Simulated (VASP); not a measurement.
## A VASP 6.6.1 single-point calculation on PbSe

INCAR

```
ISMEAR = -1
IBRION = -1
LCHARG = .FALSE.
EDIFF = 1E-7
ENCUT = 520
NBANDS = 17
PREC = Accurate
ISIF = 2
LREAL = .FALSE.
NELM = 90
LASPH = .TRUE.
LWAVE = .FALSE.
NSW = 0
GGA = PE
SIGMA = 0.02
```

KPOINTS

```
KPOINTS created by Atomic Simulation Environment
0
Gamma
1 1 1
0 0 0
```

POSCAR

```
Pb Se
 1.0000000000000000
    -0.0844822253000000    3.0659940396000001    3.0659940396000001
     3.0659940396000001   -0.0844822253000000    3.0659940396000001
     3.0659940396000001    3.0659940396000001   -0.0844822253000000
 Pb  Se
   1   1
Cartesian
  0.0000000000000000  0.0000000000000000  0.0000000000000000
  3.0237529269500008  3.0237529269500008  3.0237529269499999
```

The recommended PBE PAW datasets give the neutral cell 20 valence electrons.

Command

```
mpirun -np 1 vasp_std
```

OSZICAR

```
N       E                     dE             d eps       ncg     rms          rms(c)
DAV:   1     0.180854747691E+03    0.18085E+03   -0.96576E+03    34   0.119E+03
DAV:   2     0.800932100574E+01   -0.17285E+03   -0.16759E+03    35   0.284E+02
DAV:   3    -0.506115548454E+01   -0.13070E+02   -0.13033E+02    50   0.893E+01
DAV:   4    -0.530183050015E+01   -0.24068E+00   -0.24065E+00    35   0.164E+01
DAV:   5    -0.531263195558E+01   -0.10801E-01   -0.10800E-01    44   0.304E+00    0.601E+00
DAV:   6    -0.370273542444E+01    0.16099E+01   -0.45876E+00    42   0.983E+00    0.305E+00
DAV:   7    -0.374874835155E+01   -0.46013E-01   -0.90478E-01    34   0.351E+00    0.158E+00
DAV:   8    -0.380525954163E+01   -0.56511E-01   -0.13392E-01    42   0.261E+00    0.571E-01
DAV:   9    -0.381003658391E+01   -0.47770E-02   -0.55144E-02    42   0.116E+00    0.247E-01
DAV:  10    -0.381017118270E+01   -0.13460E-03   -0.30621E-03    52   0.282E-01    0.213E-01
DAV:  11    -0.381020774766E+01   -0.36565E-04   -0.26362E-04    43   0.775E-02    0.141E-01
DAV:  12    -0.381036631604E+01   -0.15857E-03   -0.70589E-04    34   0.119E-01    0.527E-02
DAV:  13    -0.381035354151E+01    0.12775E-04   -0.92756E-05    52   0.724E-02    0.276E-02
DAV:  14    -0.381035303277E+01    0.50874E-06   -0.12466E-05    44   0.242E-02    0.195E-02
DAV:  15    -0.381035543196E+01   -0.23992E-05   -0.25836E-06    35   0.170E-02    0.107E-02
DAV:  16    -0.381035609861E+01   -0.66665E-06   -0.32061E-06    44   0.124E-02    0.350E-03
DAV:  17    -0.381035584276E+01    0.25585E-06   -0.54974E-07    42   0.553E-03    0.187E-03
DAV:  18    -0.381035582040E+01    0.22356E-07   -0.28435E-08    20   0.130E-03
   1 F= -.38103558E+01 E0= -.38103558E+01  d E =-.153791E-11
```

Standard output (part)

```
POSCAR found type information on POSCAR PbSe
 POSCAR found :  2 types and       2 ions
 LDA part: xc-table for (Slater+PW92), standard interpolation
 POSCAR, INCAR and KPOINTS ok, starting setup
 WAVECAR not read
 entering main loop
```

It converged. Results: gap between bands v and c on the k mesh 5.25 eV; least direct gap on the k mesh 5.25 eV; pressure 18.6 GPa. Band v is the last that the valence electrons fill when counted band by band, and c is the next.

Q: What is wrong with this input?

A: One k point for a small cell. On sound settings PBE gives a gap of 0.20 eV on its mesh and a pressure of 0.0 GPa for the intended cell. This run's energy (σ→0) differs from it by 2191 meV an atom.

The VASP run behind this (2 atoms in its input) took 5.5 s of wall time on one MPI rank of Intel Xeon Platinum 8488C. The host was shared with other jobs.
